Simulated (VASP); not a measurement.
# Interfaces in Zr2AlN (Zr/AlN/Zr)

How do the layers of this stack line up?

Program: VASP 6.6.1. Level of theory: PBE; plane waves and PAW (Zr_sv, N, Al). Results are calculated unless marked as measured.

This is a report of a sequence of runs, with most program output left out.

**1. The starting structure**

The cell holds 16 atoms: 8 Zr, 4 N and 4 Al. Cell: a = 3.130 Å, b = 3.130 Å, c = 44.886 Å, α = 90.0°, β = 90.0°, γ = 120.0°. It derives from  (Zr/AlN/Zr). Vacuum lies along c.

**2. Relaxing the slab**

All atoms relax at the fixed cell.

Input file INCAR:

```
SYSTEM = Zr2AlN
PREC = Normal
ENCUT = 400
EDIFF = 1E-05
NELM = 120
ISMEAR = -1
SIGMA = 0.1
LREAL = Auto
ALGO = Fast
GGA = PE
NBANDS = 80
LORBIT = 11
LWAVE = .FALSE.
LCHARG = .FALSE.
KPAR = 4
IBRION = 2
NSW = 60
ISIF = 2
EDIFFG = -0.03
POTIM = 0.4
MAXMIX = 40
IDIPOL = 3
LDIPOL = .TRUE.
DIPOL = 0.5 0.5 0.501
```

Input file POSCAR:

```
Zr2AlN
1.0
    3.1300000000      0.0000000000      0.0000000000
   -1.5650000000      2.7106595138      0.0000000000
    0.0000000000      0.0000000000     44.8856598768
Zr N Al
8 4 4
Direct
    0.0000000000      0.0000000000      0.1782306425
    0.3333333300      0.6666666700      0.2370695162
    0.0000000000      0.0000000000      0.2959083899
    0.3333333300      0.6666666700      0.3547472636
    0.6666666700      0.3333333300      0.6452527364
    0.3333333300      0.6666666700      0.7040916101
    0.6666666700      0.3333333300      0.7629304838
    0.3333333300      0.6666666700      0.8217693575
    0.3333333300      0.6666666700      0.4106671277
    0.6666666700      0.3333333300      0.4665869918
    0.3333333300      0.6666666700      0.5225068559
    0.6666666700      0.3333333300      0.5784267200
    0.6666666700      0.3333333300      0.4238642156
    0.3333333300      0.6666666700      0.4797840797
    0.6666666700      0.3333333300      0.5357039438
    0.3333333300      0.6666666700      0.5916238079
```

Input file KPOINTS:

```
Automatic mesh
0
Gamma
9 9 1
0 0 0
```

Potentials, in the order of the species: Zr_sv, N and Al (PBE family, release 64).

On the command line:

```
mpirun -np 4 vasp_std
```

Wall time 15 min (4 MPI ranks of AMD EPYC 7R43, shared host); peak memory 1.3 GiB; 59 min of CPU time.

The run keeps the 6 symmetry operations of its start, so it cannot find a distortion of lower symmetry.

Relaxation path (22 of 28):

```tsv
step	energy less that of the first step (eV)	largest force (eV/Å)
1	0.0000	2.1016
2	-0.2357	1.6463
4	-0.3581	1.3010
5	-0.4556	0.6037
6	-0.4560	0.5814
7	-0.4877	0.3349
9	-0.4966	0.2518
10	-0.4968	0.2768
11	-0.5035	0.1270
13	-0.5073	0.1263
14	-0.5079	0.1579
15	-0.5103	0.1072
16	-0.5105	0.1110
18	-0.5126	0.1262
19	-0.5138	0.0668
20	-0.5139	0.0978
22	-0.5157	0.1016
23	-0.5172	0.0682
24	-0.5179	0.0951
25	-0.5189	0.0518
27	-0.5193	0.0573
28	-0.5193	0.0213
```

The atoms that moved most (Å):

```tsv
atom	dx	dy	dz	length
Zr4	0.000	0.000	0.288	0.288
Zr1	0.000	0.000	0.153	0.153
Zr7	0.000	0.000	0.097	0.097
N10	0.000	0.000	-0.095	0.095
N11	0.000	0.000	-0.091	0.091
Al13	0.000	0.000	-0.091	0.091
Al14	0.000	0.000	-0.088	0.088
N12	0.000	0.000	-0.087	0.087
```

Final coordinates:

```
Zr N Al
1.0
     3.13000    0.00000    0.00000
    -1.56500    2.71066    0.00000
     0.00000    0.00000   44.88566
Zr N Al
8 4 4
Direct
  0.00000 0.00000 0.18164
  0.33333 0.66667 0.23787
  0.00000 0.00000 0.29748
  0.33333 0.66667 0.36116
  0.66667 0.33333 0.64562
  0.33333 0.66667 0.70451
  0.66667 0.33333 0.76510
  0.33333 0.66667 0.82134
  0.33333 0.66667 0.40887
  0.66667 0.33333 0.46446
  0.33333 0.66667 0.52047
  0.66667 0.33333 0.57649
  0.66667 0.33333 0.42184
  0.33333 0.66667 0.47783
  0.66667 0.33333 0.53392
  0.33333 0.66667 0.59056
```

Numbers from this step:

```yaml
electronic_cycles: 243
electrons: 128
free_energy_toten: -125.1655 eV
energy_at_zero_smearing: -124.9830 eV
fermi_energy: 4.981 eV
metallic: yes
dipole_moment: 0, 0, -0.002183 e·Å
```

The run ended after 28 ionic steps, 0.519 eV below its first step, once the forces on the free atoms met EDIFFG = -0.03.

**3. Vacuum level and density of states**

A static run writes the electrostatic potential without exchange and correlation (LVHAR), which is flat in the vacuum and gives the level to count from. The dipole correction cancels the field that unlike faces would set up across the vacuum.

Input file INCAR:

```
SYSTEM = Zr2AlN
PREC = Normal
ENCUT = 400
EDIFF = 1E-06
NELM = 120
ISMEAR = -1
SIGMA = 0.1
LREAL = Auto
ALGO = Fast
GGA = PE
NBANDS = 100
LORBIT = 11
LWAVE = .FALSE.
LCHARG = .TRUE.
IDIPOL = 3
LDIPOL = .TRUE.
DIPOL = 0.5 0.5 0.501
LVHAR = .TRUE.
LVACPOTAV = .TRUE.
LELF = .TRUE.
NEDOS = 1500
```

Input file POSCAR:

```
Zr2AlN
1.0
    3.1300000000      0.0000000000      0.0000000000
   -1.5650000000      2.7106595138      0.0000000000
    0.0000000000      0.0000000000     44.8856598768
Zr N Al
8 4 4
Direct
    0.0000000000      0.0000000000      0.1816438659
    0.3333333300      0.6666666700      0.2378719864
    0.0000000000      0.0000000000      0.2974779524
    0.3333333300      0.6666666700      0.3611648891
    0.6666666700      0.3333333300      0.6456182388
    0.3333333300      0.6666666700      0.7045142861
    0.6666666700      0.3333333300      0.7651012833
    0.3333333300      0.6666666700      0.8213351572
    0.3333333300      0.6666666700      0.4088697480
    0.6666666700      0.3333333300      0.4644638838
    0.3333333300      0.6666666700      0.5204686199
    0.6666666700      0.3333333300      0.5764861402
    0.6666666700      0.3333333300      0.4218352728
    0.3333333300      0.6666666700      0.4778333992
    0.6666666700      0.3333333300      0.5339177189
    0.3333333300      0.6666666700      0.5905613004
```

KPOINTS is that of step 2.

On the command line:

```
mpirun -np 4 vasp_std
```

Elapsed: 3 min, on 4 MPI ranks; peak memory 0.58 GiB; 12 min of CPU time.

This step gave:

```
electronic cycles                          : 39
Fermi energy                               : 4.980 eV
DOS at the Fermi level                     : 10.78 states/eV/cell
dipole moment                              : 0, 0, -0.002006 e·Å
vacuum levels                              : 9.208, 9.250 eV
work functions of the upper and lower face : 4.228, 4.270 eV
```

The density of states has structure finer than the step of the table below, so its rows give means over 1 eV, whole bins alone (the curve runs from -12.0 to 7.97 eV). Peaks (eV: height): total -3.2: 12.1, -2.5: 12.4, 0.7: 15.8, 4.4: 13.7; Zr s -4.0: 0.394, -3.1: 0.751, -2.5: 0.932; Zr p -0.4: 0.444, 0.8: 0.656; Zr d -0.9: 5.87, 0.7: 8.44, 3.5: 7.55, 4.3: 8.02; N s -6.3: 0.152, 3.9: 0.288, 4.5: 0.290, 6.5: 0.185.

Table of density of states by energy, zero at the Fermi level; means over each step; 7 of 8 lines; values in states/eV/cell:

```tsv
energy (eV)	total	Zr s	Zr p	Zr d	N s	N p	Al s
-9	0	0	0	0	0	0	0
-8	0.352	7.9e-4	6.9e-4	0.00332	0.00249	0.101	0.0444
-7	4.02	0.00783	0.00660	0.0332	0.0646	1.21	0.486
-6	3.46	0.0204	0.00977	0.0391	0.0994	1.10	0.312
-5	4.13	0.140	0.0183	0.0593	0.0660	1.39	0.153
-4	6.45	0.309	0.0476	0.152	0.0375	2.38	0.0999
-3	10.8	0.665	0.140	1.26	0.0169	3.27	0.0501
-2	10.2	0.606	0.243	3.85	0.00440	0.536	0.00618
-1	10.9	0.186	0.349	5.25	0.00510	0.152	0.0153
0	11.4	0.110	0.415	5.68	0.0110	0.121	0.0141
1	13.0	0.116	0.502	7.18	0.00842	0.0948	0.0138
2	9.81	0.0394	0.219	6.25	0.0258	0.0748	0.0212
3	8.92	0.0385	0.119	5.81	0.0809	0.106	0.0403
4	12.4	0.0634	0.127	7.01	0.227	0.364	0.124
5	10.6	0.0571	0.106	6.28	0.176	0.372	0.132
6	5.10	0.0303	0.0765	2.33	0.108	0.290	0.182
7	3.94	0.0401	0.0511	0.572	0.118	0.447	0.278
```

The planar average of the electrostatic potential oscillates, so the rows of the table below give means over windows of 2.61 Å about each position, cut where the curve ends. Its maxima inside the range that stand out by 2 % of the span (Å: eV): 9.4: -0.490, 12.0: 0.133, 14.8: 0.985, 17.5: 0.142, 20.0: 0.0878, 22.6: 0.166, 25.1: 0.334, 27.7: 0.0032, 30.4: 0.0316, 33.0: 0.330, 35.6: -0.509. Its minima: 8.1: -19.6, 10.7: -19.5, 13.3: -19.5, 16.2: -19.7, 18.7: -17.4, 21.2: -16.8, 23.7: -16.7, 26.4: -16.1, 29.0: -19.5, 31.7: -19.5, 34.4: -19.5, 36.9: -19.7.

Zero at the Fermi level. Planar average of the electrostatic potential against height; means over each step:

```tsv
height (Å)	planar average of the electrostatic potential (eV)
1.30	4.27
3.92	4.25
6.53	-0.481
9.14	-10.1
11.75	-8.96
14.36	-7.81
16.97	-9.57
19.58	-8.31
22.19	-8.17
24.80	-8.03
27.41	-7.93
30.02	-9.16
32.63	-8.71
35.24	-10.0
37.85	-6.14
40.46	4.15
43.07	4.23
```

Density of states in the PAW spheres, an atom over height of the layer and energy from the Fermi level.

Ten even steps from '_' (0.00 states/eV) to '@' (1.17 states/eV), each cell a mean:
```
@@**##++________________####**@@
%%++**##________________++++==##
##++##==________________****++##
**####++________________++##****
****++==________________++******
======--________________**======
==**++++____________..__++++++++
==++====..__::__::__--__====++==
--==::::--__**__**__++__::--==--
......::##__@@..@@..**..........
______..##..##..##..++..________
______..**..==..++..==__________
______..==..--__--..==__________
________==..--__--..--__________
________::__::__::__::__________
________--__::__::__::__________
________::__::__..__::__________
________::__::..::..==..________
________::..--..--..--..________
________--..--..--..::..________
________......__..______________
________________________________
```
Columns: height of the layer (Å) from 8.2 to 36.9 (not evenly spaced); rows upwards: energy from the Fermi level (eV) from -7.9 to 0.5.

Valence density in the ca plane at fractional y = 0.667, with atoms of Zr and N and Al within 0.2 Å of it. It is the smooth field of the valence electrons, not physical close to the nuclei.

Values in e/Å³, 5 rows by 16 columns, each cell a mean:
```
0.2 0.2 0.2 0.3 0.7 0.2 0.2 0.2 0.1 0.2 0.1 0.4 0.3 0.1 0.2 0.1
0.2 0.6 0.2 0.2 0.4 0.2 0.3 0.5 0.2 0.4 0.2 0.3 0.3 0.2 0.4 0.2
0.5 3.5 0.9 0.2 0.2 0.2 1.7 2.9 0.9 2.0 0.2 0.2 0.1 0.8 2.1 0.3
0.6 4.5 1.2 0.2 0.2 0.2 2.3 3.8 1.2 2.7 0.3 0.1 0.1 1.0 2.7 0.3
0.3 1.2 0.4 0.2 0.3 0.1 0.6 1.0 0.4 0.8 0.2 0.2 0.2 0.3 0.8 0.2
```
Columns run along c (16.0 Å, from fractional 0.21 to 0.56 of the cell), rows up along a (3.1 Å). Atoms in or near the plane, at fractional coordinates: Zr at (0.24, 0.33), Zr at (0.36, 0.33), N at (0.41, 0.33), N at (0.52, 0.33), Al at (0.48, 0.33).

ELF in the ca plane at fractional y = 0.667, with atoms of Zr and N and Al within 0.2 Å of it. It is the smooth field of the valence electrons, not physical close to the nuclei.

Ten even steps from '0' (0.01) to '9' (0.86), each cell a mean:
```
12343124421343222111233212468873112343124688
22343124421354322211222212578873112232125788
32123122212321233113678631357862236787313577
87413433333313688515999951134421489998511354
99723676665326999837856962011001898478610110
99723777666326989847846962010002898368610100
98423443334313788626999951124311589999511243
43223222212321244213788731257862247887313577
```
Columns run along c (16.0 Å, from fractional 0.24 to 0.59 of the cell), rows up along a (3.1 Å). Atoms in or near the plane, at fractional coordinates: Zr at (0.24, 0.33), Zr at (0.36, 0.33), N at (0.41, 0.33), N at (0.52, 0.33), Al at (0.48, 0.33), Al at (0.59, 0.33).

Electrostatic potential energy in the ca plane at fractional y = 0.667, with atoms of Zr and N and Al within 0.2 Å of it. With pseudopotentials it is smooth inside the atoms' cores, unlike the true potential.

Ten even steps from '0' (-62 eV) to '9' (6 eV), each cell a mean:
```
99999976689999999999998889999999999988899999
99999976689999999999998889999999999988899999
77999988899999877899999899999889999999999998
23689999999997422589867999998546898789999975
00379999999985100278433899985002783338999840
00379999999985100268432799984001783338999840
12589999999997312489857999997435897579999974
67899988899999766899999999999888999999999998
```
Columns run along c (16.0 Å, from fractional 0.24 to 0.59 of the cell; values clipped at the 3rd and 97th percentile), rows up along a (3.1 Å). Atoms in or near the plane, at fractional coordinates: Zr at (0.24, 0.33), Zr at (0.36, 0.33), N at (0.41, 0.33), N at (0.52, 0.33), Al at (0.48, 0.33), Al at (0.59, 0.33).

The map of layer states is cut here 0.5 eV above the Fermi level, so it leaves out the states above that.

The vacuum level lies 4.23 eV above the Fermi level at the upper face; the two faces differ by 0.04 eV, the step that the slab's dipole of -0.002 e·Å makes.

The program found no field-free point at its default tolerance, and its printed vacuum level lies off the flat part of the planar average, by -0.02 eV at the upper face; the levels here are read from the flat part.

On this mesh the fine structure of the density of states is sampling noise, and high empty states may be cut by the number of bands.

**4. Putting the energies together**

This step: slab, PBE; plane waves and PAW (VASP 6.6.1).

This step runs nothing: it gathers the runs above.

**5. Slab, bad settings**

This step: PBE; plane waves and PAW (Zr_sv, N, Al) (VASP 6.6.1).

As a lesson, the run is repeated with a fault in its input.

Input file INCAR:

```
SYSTEM = Zr2AlN
PREC = Normal
ENCUT = 400
EDIFF = 1E-06
NELM = 89
ISMEAR = -1
SIGMA = 0.1
LREAL = Auto
ALGO = Eigenval
GGA = PE
NBANDS = 80
LORBIT = 11
LWAVE = .FALSE.
LCHARG = .FALSE.
KPAR = 4
IDIPOL = 3
LDIPOL = .TRUE.
DIPOL = 0.5 0.5 0.501
LVHAR = .TRUE.
LVACPOTAV = .TRUE.
```

POSCAR is that of step 3.

KPOINTS is that of step 3.

On the command line:

```
mpirun -np 4 vasp_std
```

Elapsed: 21 s, on 4 MPI ranks; peak memory 1.1 GiB.

With this ALGO and no orbitals on file, nothing is iterated to self-consistency: the program ends without an error, and its numbers rest on random orbitals.

Against the run that it repeats, NBANDS also differs.

The two runs compared:

```tsv
quantity	this run	the run it repeats	difference
energy at zero smearing (eV)	58498.37	-124.98	58623
free energy (TOTEN) (eV)	58498.25	-125.17	58623
Fermi energy (eV)	33.536	4.9801	28.6
electronic cycles	20	39	-19
```

The energy is off by more than 1 eV an atom and means nothing for this system.

**6. Outcome**

| Item | Value |
| --- | --- |
| work function of the clean slab | 4.23 eV |
| work function of the lower face | 4.27 eV |

The work function is 4.23 eV at the upper face and 4.27 eV at the lower. At the Fermi level the layers hold between 0.0017 and 0.86 states/eV an atom; the least lies at a height of 21.4 Å. The atom that ends on top (Zr) moved inwards by 0.02 Å, counted from the mean of all atoms. The cell in the plane was kept as given and was not relaxed here.

[Lines on the potential files, build, host, timing and source positions are cut from VASP's logs without a mark.]

[Logs are printed without paths, hosts, clocks, repeated set-up lines and the standing remarks that a program may print on its own settings, such as how far it seeks lower states.]

[Hosts, paths, dates, database ids (printed as entryN), source tags and the programs' standing remarks are cut or masked in the printed files.]

[Runs that stopped without an error message from VASP are left out.]

[In band tables of VASP the shares of atoms and orbitals are scaled to a sum of 1 inside the atoms' spheres.]
